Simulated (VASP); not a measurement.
A convergence study with VASP on Mg (space group no. 194 when undisturbed): a few settings are varied, all else stays as given below, so the limit is that of these other settings. One atom is moved off its site, so that forces are finite.

```
Mg
1.0
    1.60018    -2.77160     0.00000
    1.60018     2.77160     0.00000
    0.00000     0.00000     5.19437
Mg
2
Cartesian
  1.60019   0.92387   1.34859
  1.60019  -0.92387   3.89578
```

Computed with LDA (Ceperley-Alder, Perdew-Zunger), VASP's LDA PAW potentials (set 64) (plane waves; VASP). The last row used: 300 eV cut-off, 20×20×12 Γ-centred mesh, first-order Methfessel-Paxton smearing of 0.010 eV, potentials Mg.

```
setting       E (eV/atom)  pressure (GPa)  largest force (eV/Å)  irreducible k-points
------------  -----------  --------------  --------------------  --------------------
SIGMA = 1.0       -1.7947           -2.48                 0.118                   473
SIGMA = 0.5       -1.7952             ___                 0.118                   473
SIGMA = 0.3       -1.7953           -2.51                 0.119                   473
SIGMA = 0.2       -1.7953           -2.50                 0.119                   473
SIGMA = 0.1       -1.7953           -2.49                 0.121                   473
SIGMA = 0.05      -1.7953           -2.50                 0.122                   473
SIGMA = 0.02      -1.7952           -2.50                 0.123                   473
SIGMA = 0.01      -1.7952           -2.50                 0.123                   473
```

VASP warned of too few bands at SIGMA = 1.0, so that row doesn't show the effect of the smearing alone.

Problem. One entry is withheld; supply it.

Solution. 
- SIGMA = 0.5, pressure (GPa): -2.52

Left out are rungs that failed or repeat a setting and relaxations that didn't move; long series are thinned to 24 rows.

The structure is a typed Mg crystal (space group no. 194). The cell was not relaxed at this level, it is distorted from the ideal structure.
